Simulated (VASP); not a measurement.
Level of theory: PBE GGA, VASP's PBE PAW potentials (set 64) (plane waves; VASP 6.6.1).

VASP ran on this input.

**KPOINTS**
```
Regular mesh
0
G
 5 4 1
```

INCAR:
```
ALGO=Normal
DIPOL=0.5 0.5 0.5
EDIFF=1E-6
ENCUT=450
GGA=PE
IDIPOL=3
ISMEAR=0
LASPH=.TRUE.
LCHARG=.FALSE.
LDIPOL=.TRUE.
LMAXMIX=4
LORBIT=11
LREAL=.FALSE.
LVHAR=.TRUE.
LWAVE=.FALSE.
NELM=100
NELMIN=4
PREC=Normal
SIGMA=0.05
SYSTEM=BaO(110) slab
```

### POSCAR
```
BaO(110) slab
1.0
  3.9700348338   0.0000000000   0.0000000000
  0.0000000000   5.6144764856   0.0000000000
  0.0000000000   0.0000000000  27.1117546223
Ba O
6 6
Cartesian
  0.0000000000   0.0000000000   8.6147413512
  1.9850174169   2.8072382428  10.4849344230
  0.0000000000   0.0000000000  12.5817445634
  1.9850174169   2.8072382428  14.5300100589
  0.0000000000   0.0000000000  16.6268201993
  1.9850174169   2.8072382428  18.4970132711
  1.9850174169   0.0000000000  10.2211385417
  0.0000000000   2.8072382428   8.9086853166
  1.9850174169   0.0000000000  14.2912971949
  0.0000000000   2.8072382428  12.8204574274
  1.9850174169   0.0000000000  18.2030693057
  0.0000000000   2.8072382428  16.8906160806
```

POTCAR, in this order: Ba_sv O (PBE.64 set). Program: vasp_std. Read from the step before: WAVECAR.

The resulting files:

File OUTCAR:
```
 ion  position               nearest neighbor table
   1  0.000  0.000  0.318-   7 2.55   7 2.55   8 2.82   8 2.82   2 3.91   2 3.91   2 3.91   2 3.91
                             3 3.97
   2  0.500  0.500  0.387-   8 2.53   8 2.53   7 2.82   7 2.82  10 3.07  10 3.07   1 3.91   1 3.91
                             1 3.91   1 3.91   3 4.03   3 4.03   3 4.03   3 4.03   4 4.05
   3  0.000  0.000  0.464-   9 2.62   9 2.62  10 2.82  10 2.82   7 3.08   7 3.08   4 3.95   4 3.95
                             4 3.95   4 3.95   1 3.97   2 4.03   2 4.03   2 4.03   2 4.03   5 4.05
   4  0.500  0.500  0.536-  10 2.62  10 2.62   9 2.82   9 2.82  12 3.08  12 3.08   3 3.95   3 3.95
                             3 3.95   3 3.95   6 3.97   5 4.03   5 4.03   5 4.03   5 4.03   2 4.05
   5  0.000  0.000  0.613-  11 2.53  11 2.53  12 2.82  12 2.82   9 3.07   9 3.07   6 3.91   6 3.91
                             6 3.91   6 3.91   4 4.03   4 4.03   4 4.03   4 4.03   3 4.05
   6  0.500  0.500  0.682-  12 2.55  12 2.55  11 2.82  11 2.82   5 3.91   5 3.91   5 3.91   5 3.91
                             4 3.97
   7  0.500  0.000  0.377-   1 2.55   1 2.55   2 2.82   2 2.82   3 3.08   3 3.08
   8  0.000  0.500  0.329-   2 2.53   2 2.53   1 2.82   1 2.82
   9  0.500  0.000  0.527-   3 2.62   3 2.62   4 2.82   4 2.82   5 3.07   5 3.07
  10  0.000  0.500  0.473-   4 2.62   4 2.62   3 2.82   3 2.82   2 3.07   2 3.07
  11  0.500  0.000  0.671-   5 2.53   5 2.53   6 2.82   6 2.82
  12  0.000  0.500  0.623-   6 2.55   6 2.55   5 2.82   5 2.82   4 3.08   4 3.08
  LATTYP: Found a simple orthorhombic cell.
 ALAT       =     3.9700348338
 B/A-ratio  =     1.4142134063
 C/A-ratio  =     6.8290974153
 Subroutine PRICEL returns:
 Original cell was already a primitive cell.
...
```

File OSZICAR:
```
       N       E                     dE             d eps       ncg     rms          rms(c)
DAV:   1    -0.690236589917E+02   -0.69024E+02   -0.31243E-05  1418   0.248E-02    0.591E-03
DAV:   2    -0.690236582832E+02    0.70853E-06   -0.10651E-05  1066   0.107E-02    0.305E-03
DAV:   3    -0.690236577990E+02    0.48415E-06   -0.10555E-06   794   0.567E-03    0.139E-03
DAV:   4    -0.690236575033E+02    0.29568E-06   -0.26310E-06   834   0.791E-03
   1 F= -.69023658E+02 E0= -.69023658E+02  d E =-.101508E-14
```

File OUTCAR:
```
------------------------ aborting loop because EDIFF is reached ----------------------------------------
  FORCE on cell =-STRESS in cart. coord.  units (eV):
  Direction    XX          YY          ZZ          XY          YZ          ZX
  --------------------------------------------------------------------------------------
  Total        3.0397805     -7.6210616     -0.7409162      0.0000000      0.0000000      0.0000000
  in kB        8.0591938    -20.2052787     -1.9643483      0.0000000      0.0000000      0.0000000
  external PRESSURE =      -4.7034777 kB  Pullay stress =       0.0000000 kB
  volume of cell :      604.31
      direct lattice vectors                 reciprocal lattice vectors
     3.970034834  0.000000000  0.000000000     0.251886959  0.000000000  0.000000000
     0.000000000  5.614476486  0.000000000     0.000000000  0.178110996  0.000000000
     0.000000000  0.000000000 27.111754622     0.000000000  0.000000000  0.036884370
 POSITION                                       TOTAL-FORCE (eV/Angst)
 -----------------------------------------------------------------------------------
      0.00000      0.00000      8.61474         0.000000      0.000000     -0.025979
      1.98502      2.80724     10.48493         0.000000      0.000000     -0.026275
      0.00000      0.00000     12.58174         0.000000      0.000000      0.008121
      1.98502      2.80724     14.53001         0.000000      0.000000     -0.008121
      0.00000      0.00000     16.62682         0.000000      0.000000      0.026275
      1.98502      2.80724     18.49701         0.000000      0.000000      0.025979
      1.98502      0.00000     10.22114         0.000000      0.000000     -0.007589
      0.00000      2.80724      8.90869         0.000000      0.000000      0.025652
      1.98502      0.00000     14.29130         0.000000      0.000000     -0.000472
      0.00000      2.80724     12.82046         0.000000      0.000000      0.000472
      1.98502      0.00000     18.20307         0.000000      0.000000     -0.025652
      0.00000      2.80724     16.89062         0.000000      0.000000      0.007589
 -----------------------------------------------------------------------------------
    total drift:                                0.000000      0.000000      0.000000
  FREE ENERGIE OF THE ION-ELECTRON SYSTEM (eV)
  ---------------------------------------------------
  free  energy   TOTEN  =       -69.0236575033 eV

  energy  without entropy=      -69.0236575033  energy(sigma->0) =      -69.02365750

 total charge

# of ion       s       p       d       tot
------------------------------------------
    1        2.016   5.578   0.386   7.980
    2        2.018   5.611   0.384   8.013
    3        2.015   5.611   0.345   7.971
    4        2.015   5.611   0.345   7.971
    5        2.018   5.611   0.384   8.013
    6        2.016   5.578   0.386   7.980
    7        1.571   3.376   0.000   4.947
    8        1.573   3.355   0.000   4.928
    9        1.570   3.368   0.000   4.938
   10        1.570   3.368   0.000   4.938
   11        1.573   3.355   0.000   4.928
   12        1.571   3.376   0.000   4.947
--------------------------------------------------
tot         21.526  53.795   2.230  77.551
```
(Selected blocks of OUTCAR.)

At this cut-off the stress carries a Pulay error, which pulls relaxed volumes low.

The cell is a thin slab with vacuum, built from BaO (rock salt): (110) face.
